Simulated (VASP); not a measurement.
VASP ran on this input.

KPOINTS:
```
Automatic mesh
0
Gamma
5 5 5
0 0 0
```

**INCAR**
```
SYSTEM = Mg2Ge
PREC = Accurate
ENCUT = 400
EDIFF = 1E-6
NELM = 100
ALGO = Normal
LREAL = .FALSE.
LASPH = .TRUE.
ISMEAR = 0
SIGMA = 0.05
GGA = PE
LMAXMIX = 4
LWAVE = .FALSE.
LCHARG = .FALSE.
ISIF = 2
IBRION = 0
NSW = 3
TEBEG = 300
```

### POSCAR
```
Mg2Ge
1
    0.0000000000     3.2589000000     3.2589000000
    3.2589000000     0.0000000000     3.2589000000
    3.2589000000     3.2589000000     0.0000000000
Mg Ge
2 1
Direct
  0.2500000000   0.2500000000   0.2500000000
  0.7500000000   0.7500000000   0.7500000000
  0.0000000000   0.0000000000   0.0000000000
```

POTCAR, in this order: Mg Ge_d (PBE.64 set). Program: vasp_std.

The resulting files:

Problem. Read the log: what went wrong, and how is it fixed?

Solution. The cause: molecular dynamics (IBRION = 0) was asked for without POTIM. VASP stops with an error: Fatal error! IBRION=0, but no entry for POTIM on file INCAR. MUST be specified! ----> I REFUSE TO CONTINUE WITH THIS SICK JOB ... BYE!!! <---- To mend it, set POTIM to the time step in fs (1 to 2 fs suits most solids). The plain static run on this cell (PBE GGA, plane waves, VASP's PBE PAW potentials (set 64)) converges, and its OSZICAR ends with
```
   1 F= -.82711793E+01 E0= -.82711793E+01  d E =-.107747E-10
```

The compound is Mg2Ge in the antifluorite structure. The cell was not relaxed at this level.
